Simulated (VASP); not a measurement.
All values below come from PBE GGA with spin-orbit coupling, VASP's PBE PAW potentials (set 64) (plane waves; VASP).

A VASP calculation is set up with these files.

### INCAR
```
ALGO  =  Normal
EDIFF  =  1E-6
ENCUT  =  300
GGA  =  PE
GGA_COMPAT  =  .FALSE.
ISIF  =  2
ISMEAR  =  0
LASPH  =  .TRUE.
LCHARG  =  .FALSE.
LMAXMIX  =  6
LNONCOLLINEAR  =  .TRUE.
LORBIT  =  11
LREAL  =  .FALSE.
LSORBIT  =  .TRUE.
LWAVE  =  .FALSE.
MAGMOM  =  2*0.0 4.0 2*0.0 4.0
NELM  =  100
PREC  =  Accurate
SIGMA  =  0.05
SYSTEM  =  Pm
```

**KPOINTS**
```
Automatic mesh
0
Gamma
7 7 4
0 0 0
```

POSCAR:
```
Pm
1
    3.6290010000     0.0000000000     0.0000000000
   -1.8145000000     3.1428070000     0.0000000000
    0.0000000000     0.0000000000     5.8920240000
Pm
2
Direct
  0.3240800000   0.6634820000   0.2403710000
  0.6759200000   0.3365180000   0.7596290000
```

POTCAR, in this order: Pm (PBE.64 set). Program: vasp_ncl.

Output of the run:

OUTCAR:
```
 ion  position               nearest neighbor table
   1  0.324  0.663  0.240-   2 3.49   2 3.54   2 3.55
   2  0.676  0.337  0.760-   1 3.49   1 3.54   1 3.55
  LATTYP: Found a hexagonal cell.
 ALAT       =     3.6290010000
 C/A-ratio  =     1.6235939312
 Subroutine PRICEL returns:
 Original cell was already a primitive cell.
 Subroutine GETGRP returns: Found  2 space group operations
The static configuration has the point symmetry S_2 .
The dynamic configuration has the point symmetry S_2 .
The overall configuration has the point symmetry S_2 .
 Subroutine INISYM returns: Found  2 space group operations
 Subroutine IBZKPT returns following result:
 Found     99 irreducible k-points:

 Following reciprocal coordinates:
            Coordinates               Weight
  0.000000  0.000000  0.000000      1.000000
  0.142857 -0.000000  0.000000      2.000000
  0.000000  0.142857  0.000000      2.000000
 -0.142857  0.142857  0.000000      2.000000
  0.285714 -0.000000  0.000000      2.000000
  0.000000  0.285714  0.000000      2.000000
 -0.285714  0.285714  0.000000      2.000000
  0.428571  0.000000  0.000000      2.000000
  0.000000  0.428571  0.000000      2.000000
 -0.428571  0.428571  0.000000      2.000000
  0.142857  0.142857  0.000000      2.000000
 -0.142857  0.285714  0.000000      2.000000
 -0.285714  0.142857  0.000000      2.000000
  0.285714  0.142857  0.000000      2.000000
 -0.142857  0.428571  0.000000      2.000000
 -0.428571  0.285714  0.000000      2.000000
 -0.285714  0.428571  0.000000      2.000000
  0.142857  0.285714  0.000000      2.000000
  0.428571 -0.142857  0.000000      2.000000
  0.428571  0.142857  0.000000      2.000000
 -0.142857 -0.428571  0.000000      2.000000
  0.428571  0.428571  0.000000      2.000000
  0.285714  0.285714  0.000000      2.000000
 -0.285714 -0.428571  0.000000      2.000000
  0.428571  0.285714  0.000000      2.000000
  0.000000  0.000000  0.250000      2.000000
  0.142857 -0.000000  0.250000      2.000000
  0.000000  0.142857  0.250000      2.000000
 -0.142857  0.142857  0.250000      2.000000
 -0.142857  0.000000  0.250000      2.000000
  0.000000 -0.142857  0.250000      2.000000
  0.142857 -0.142857  0.250000      2.000000
  0.285714 -0.000000  0.250000      2.000000
  0.000000  0.285714  0.250000      2.000000
 -0.285714  0.285714  0.250000      2.000000
 -0.285714  0.000000  0.250000      2.000000
  0.000000 -0.285714  0.250000      2.000000
  0.285714 -0.285714  0.250000      2.000000
  0.428571  0.000000  0.250000      2.000000
  0.000000  0.428571  0.250000      2.000000
   k-points           NKPTS =     99   k-points in BZ     NKDIM =     99   number of bands    NBANDS=     46
   number of dos      NEDOS =    301   number of ions     NIONS =      2
   total plane-waves  NPLWV =  20736
   dimension x,y,z NGX =    24 NGY =   24 NGZ =   36
   dimension x,y,z NGXF=    48 NGYF=   48 NGZF=   72
   ions per type =               2
   PREC   = accura    normal or accurate (medium, high low for compatibility)
   ISTART =      0    job   : 0-new  1-cont  2-samecut
   ICHARG =      2    charge: 1-file 2-atom 10-const
   ISPIN  =      1    spin polarized calculation?
   LNONCOLLINEAR =      T non collinear calculations
   LSORBIT =      T    spin-orbit coupling
   INIWAV =      1    electr: 0-lowe 1-rand  2-diag
   ENCUT  =  300.0 eV  22.05 Ry    4.70 a.u.   5.13  5.13  8.32*2*pi/ulx,y,z
   NELM   =    100;   NELMIN=  2; NELMDL= -5     # of ELM steps
   EDIFF  = 0.1E-05   stopping-criterion for ELM
   LREAL  =      F    real-space projection
...
```

**OSZICAR**
```
       N       E                     dE             d eps       ncg     rms          rms(c)
DAV:   1     0.316163095400E+03    0.31616E+03   -0.84514E+03  9108   0.116E+03
DAV:   2     0.461993061745E+02   -0.26996E+03   -0.26093E+03 10996   0.332E+02
DAV:   3    -0.623760688249E+01   -0.52437E+02   -0.49236E+02 11940   0.153E+02
DAV:   4    -0.134809647823E+02   -0.72434E+01   -0.64697E+01 17400   0.573E+01
DAV:   5    -0.143264250816E+02   -0.84546E+00   -0.78426E+00 16400   0.213E+01    0.530E+01
DAV:   6    -0.343124736659E+02   -0.19986E+02   -0.93367E+01 15778   0.834E+01    0.510E+01
DAV:   7    -0.158890590960E+02    0.18423E+02   -0.47761E+01 14016   0.578E+01    0.349E+01
DAV:   8    -0.174613195221E+02   -0.15723E+01   -0.15246E+01 16176   0.243E+01    0.297E+01
DAV:   9    -0.161680584715E+02    0.12933E+01   -0.57670E+00 13738   0.193E+01    0.946E+00
DAV:  10    -0.163004701019E+02   -0.13241E+00   -0.48436E-01 17408   0.625E+00    0.472E+00
DAV:  11    -0.163015358247E+02   -0.10657E-02   -0.43090E-02 15554   0.222E+00    0.293E+00
DAV:  12    -0.163160861785E+02   -0.14550E-01   -0.20675E-02 16048   0.131E+00    0.199E+00
DAV:  13    -0.163285080487E+02   -0.12422E-01   -0.76500E-02 14150   0.182E+00    0.994E-01
DAV:  14    -0.163389035793E+02   -0.10396E-01   -0.21576E-02 17016   0.929E-01    0.869E-01
DAV:  15    -0.163343776556E+02    0.45259E-02   -0.89003E-04 12744   0.352E-01    0.841E-01
DAV:  16    -0.163364313846E+02   -0.20537E-02   -0.18482E-03 13720   0.557E-01    0.762E-01
DAV:  17    -0.163466911607E+02   -0.10260E-01   -0.13692E-02 15928   0.122E+00    0.724E-01
DAV:  18    -0.163526961014E+02   -0.60049E-02   -0.69230E-03 16904   0.830E-01    0.684E-01
DAV:  19    -0.163555502700E+02   -0.28542E-02   -0.52704E-03 16536   0.733E-01    0.528E-01
DAV:  20    -0.163602325714E+02   -0.46823E-02   -0.60391E-03 16568   0.710E-01    0.492E-01
DAV:  21    -0.163630176152E+02   -0.27850E-02   -0.30680E-03 16368   0.531E-01    0.417E-01
DAV:  22    -0.163647258763E+02   -0.17083E-02   -0.20754E-03 15952   0.462E-01    0.347E-01
DAV:  23    -0.163651894681E+02   -0.46359E-03   -0.33828E-04 15792   0.219E-01    0.285E-01
DAV:  24    -0.163659839357E+02   -0.79447E-03   -0.68429E-04 16368   0.278E-01    0.253E-01
DAV:  25    -0.163661588763E+02   -0.17494E-03   -0.19457E-04 15432   0.171E-01    0.198E-01
DAV:  26    -0.163666384349E+02   -0.47956E-03   -0.36218E-04 16088   0.210E-01    0.166E-01
DAV:  27    -0.163668971730E+02   -0.25874E-03   -0.29742E-04 15776   0.195E-01    0.119E-01
DAV:  28    -0.163670637689E+02   -0.16660E-03   -0.35930E-04 15384   0.190E-01    0.813E-02
DAV:  29    -0.163671979422E+02   -0.13417E-03   -0.12657E-04 17248   0.107E-01    0.677E-02
DAV:  30    -0.163672539771E+02   -0.56035E-04   -0.83692E-05 15768   0.804E-02    0.610E-02
DAV:  31    -0.163672578338E+02   -0.38567E-05   -0.28720E-05 13544   0.463E-02    0.608E-02
DAV:  32    -0.163671975157E+02    0.60318E-04   -0.45461E-05 14376   0.614E-02    0.590E-02
DAV:  33    -0.163670974696E+02    0.10005E-03   -0.14438E-04 16000   0.101E-01    0.723E-02
DAV:  34    -0.163671663190E+02   -0.68849E-04   -0.16378E-04 16400   0.107E-01    0.625E-02
DAV:  35    -0.163672406899E+02   -0.74371E-04   -0.62603E-05 14720   0.755E-02    0.490E-02
DAV:  36    -0.163672766774E+02   -0.35988E-04   -0.59976E-05 15544   0.811E-02    0.475E-02
DAV:  37    -0.163673036890E+02   -0.27012E-04   -0.26532E-05 14928   0.569E-02    0.321E-02
DAV:  38    -0.163673151419E+02   -0.11453E-04   -0.16799E-05 14192   0.432E-02    0.246E-02
DAV:  39    -0.163673188263E+02   -0.36845E-05   -0.57134E-06  8424   0.260E-02    0.244E-02
DAV:  40    -0.163673184444E+02    0.38190E-06   -0.12773E-05 10336   0.358E-02    0.285E-02
DAV:  41    -0.163673130531E+02    0.53913E-05   -0.81543E-05 16536   0.859E-02    0.313E-02
DAV:  42    -0.163673273064E+02   -0.14253E-04   -0.37273E-05 13864   0.553E-02    0.242E-02
DAV:  43    -0.163673408418E+02   -0.13535E-04   -0.66995E-06  9584   0.295E-02    0.181E-02
DAV:  44    -0.163673434401E+02   -0.25983E-05   -0.49428E-06  7496   0.238E-02    0.168E-02
DAV:  45    -0.163673448625E+02   -0.14224E-05   -0.14507E-06  7480   0.157E-02    0.164E-02
DAV:  46    -0.163673406252E+02    0.42373E-05   -0.53115E-06  7904   0.284E-02    0.165E-02
DAV:  47    -0.163673442159E+02   -0.35907E-05   -0.15632E-06  6528   0.159E-02    0.159E-02
DAV:  48    -0.163673462968E+02   -0.20809E-05   -0.29239E-06  7368   0.179E-02    0.141E-02
DAV:  49    -0.163673468172E+02   -0.52038E-06   -0.26181E-05 14688   0.466E-02    0.112E-02
DAV:  50    -0.163673500327E+02   -0.32154E-05   -0.15794E-05  9752   0.377E-02    0.107E-02
DAV:  51    -0.163673537615E+02   -0.37289E-05   -0.10864E-05 10008   0.300E-02    0.913E-03
DAV:  52    -0.163673551532E+02   -0.13917E-05   -0.22383E-06  8858   0.200E-02    0.700E-03
DAV:  53    -0.163673563662E+02   -0.12130E-05   -0.12303E-06  6480   0.134E-02    0.625E-03
DAV:  54    -0.163673555972E+02    0.76897E-06   -0.21119E-05 10832   0.434E-02    0.906E-03
DAV:  55    -0.163673588166E+02   -0.32194E-05   -0.11136E-05 10384   0.332E-02    0.799E-03
DAV:  56    -0.163673609367E+02   -0.21201E-05   -0.12595E-05  9936   0.309E-02    0.782E-03
DAV:  57    -0.163673634324E+02   -0.24957E-05   -0.84809E-06  8792   0.287E-02    0.697E-03
DAV:  58    -0.163673655085E+02   -0.20762E-05   -0.61337E-06  9080   0.251E-02    0.631E-03
DAV:  59    -0.163673660896E+02   -0.58108E-06   -0.12433E-05 10576   0.340E-02    0.740E-03
DAV:  60    -0.163673653636E+02    0.72599E-06   -0.25046E-05 12064   0.423E-02    0.966E-03
DAV:  61    -0.163673686852E+02   -0.33216E-05   -0.17262E-05 10224   0.379E-02    0.887E-03
DAV:  62    -0.163673724501E+02   -0.37649E-05   -0.10096E-05  8944   0.318E-02    0.732E-03
DAV:  63    -0.163673733299E+02   -0.87972E-06   -0.15534E-05 10600   0.392E-02    0.799E-03
DAV:  64    -0.163673775393E+02   -0.42094E-05   -0.39081E-06  9488   0.168E-02    0.511E-03
DAV:  65    -0.163673786849E+02   -0.11456E-05   -0.78043E-07  7520   0.921E-03    0.380E-03
DAV:  66    -0.163673782601E+02    0.42481E-06   -0.38238E-07  6368   0.974E-03
   1 F= -.16367378E+02 E0= -.16362233E+02  d E =-.102907E-01  mag=     0.0091     0.0104    10.3337
```

File OUTCAR:
```
------------------------ aborting loop because EDIFF is reached ----------------------------------------
  FORCE on cell =-STRESS in cart. coord.  units (eV):
  Direction    XX          YY          ZZ          XY          YZ          ZX
  --------------------------------------------------------------------------------------
  Total       -0.3168245     -0.2928432     -0.3539114      0.0083649      0.0062491      0.0178009
  in kB       -7.5537044     -6.9819460     -8.4379283      0.1994358      0.1489902      0.4244083
  external PRESSURE =      -7.6578596 kB  Pullay stress =       0.0000000 kB
  volume of cell :       67.20
      direct lattice vectors                 reciprocal lattice vectors
     3.629001000  0.000000000  0.000000000     0.275557929  0.159093404  0.000000000
    -1.814500000  3.142807000  0.000000000     0.000000000  0.318186895  0.000000000
     0.000000000  0.000000000  5.892024000     0.000000000  0.000000000  0.169720965
 POSITION                                       TOTAL-FORCE (eV/Angst)
 -----------------------------------------------------------------------------------
     -0.02780      2.08520      1.41627         0.034042      0.009714      0.240561
      1.84230      1.05761      4.47575        -0.034042     -0.009714     -0.240561
 -----------------------------------------------------------------------------------
    total drift:                                0.000000      0.000000      0.000000
  FREE ENERGIE OF THE ION-ELECTRON SYSTEM (eV)
  ---------------------------------------------------
  free  energy   TOTEN  =       -16.3673782601 eV

  energy  without entropy=      -16.3570875603  energy(sigma->0) =      -16.36223291

 total charge

# of ion       s       p       d       f       tot
--------------------------------------------------
    1        2.041   5.533   0.522   4.362  12.458
    2        2.041   5.533   0.522   4.362  12.458
--------------------------------------------------
tot          4.082  11.066   1.044   8.724  24.916

 magnetization (x)

# of ion       s       p       d       f       tot
--------------------------------------------------
    1        0.000   0.000   0.001   0.003   0.003
    2        0.000   0.000   0.001   0.003   0.003
--------------------------------------------------
tot          0.000   0.000   0.001   0.006   0.007

 magnetization (y)

# of ion       s       p       d       f       tot
--------------------------------------------------
    1        0.000   0.000   0.000   0.004   0.004
    2        0.000   0.000   0.000   0.004   0.004
--------------------------------------------------
tot          0.000   0.000   0.001   0.008   0.008

 magnetization (z)

# of ion       s       p       d       f       tot
--------------------------------------------------
    1       -0.003   0.012   0.200   4.311   4.520
    2       -0.003   0.012   0.200   4.311   4.520
--------------------------------------------------
tot         -0.005   0.023   0.400   8.623   9.040

 Ion:    1  E_soc:     -0.9687023

 Ion:    2  E_soc:     -0.9687023
```
(Selected blocks of OUTCAR.)

OUTCAR:
```
 val. band max:        5.9789163869   @ k =  -0.2857   0.0000   0.2500

 cond. band min:       5.9804137790   @ k =  -0.1429  -0.4286   0.0000


 Fermi energy:         5.9796261880

 k-point     1 :       0.0000    0.0000    0.0000
  band No.  band energies     occupation
      1     -32.7226      1.00000
      2     -32.5885      1.00000
      3     -30.6067      1.00000
      4     -30.4551      1.00000
      5     -14.7301      1.00000
      6     -14.6023      1.00000
      7     -14.4616      1.00000
      8     -13.9013      1.00000
      9     -11.7120      1.00000
     10     -11.5403      1.00000
     11     -11.3858      1.00000
     12     -11.3785      1.00000
     13     -10.7734      1.00000
     14     -10.2523      1.00000
     15     -10.1178      1.00000
     16      -9.9354      1.00000
     17       1.7659      1.00000
     18       2.7650      1.00000
     19       3.8723      1.00000
     20       5.0295      1.00000
     21       5.2766      1.00000
     22       5.3135      1.00000
     23       5.3519      1.00000
     24       5.4299      1.00000
     25       5.5062      1.00000
     26       5.5436      1.00000
     27       5.6170      1.00000
     28       5.7026      1.00000
     29       5.8752      0.99842
     30       5.9195      0.95553
     31       5.9692      0.61582
     32       6.0792      0.00243
     33       6.0844      0.00152
     34       6.2024      0.00000
     35       7.6299      0.00000
     36       7.6676      0.00000
     37       7.8483      0.00000
     38       7.9490      0.00000
     39       8.2115      0.00000
     40       8.2223      0.00000
     41       8.2294      0.00000
     42       8.2618      0.00000
     43       8.2813      0.00000
     44       8.3593      0.00000
     45       8.4241      0.00000
     46       8.4687      0.00000

 k-point     2 :       0.1429   -0.0000    0.0000
  band No.  band energies     occupation
      1     -32.7014      1.00000
      2     -32.5796      1.00000
...
```

At this cut-off the stress carries a Pulay error, which pulls relaxed volumes low.

The structure was generated: Pm was put into an ordered model structure, which need not be its known phase. The cell was not relaxed at this level, atoms are displaced from their ideal sites. The run is one of a series of settings (GGA_COMPAT = .FALSE., ISPIN removed, LNONCOLLINEAR = .TRUE., LSORBIT = .TRUE., MAGMOM = 0.0 0.0 4.0 0.0 0.0 4.0, program vasp_ncl against the base run), some of them coarse on purpose.
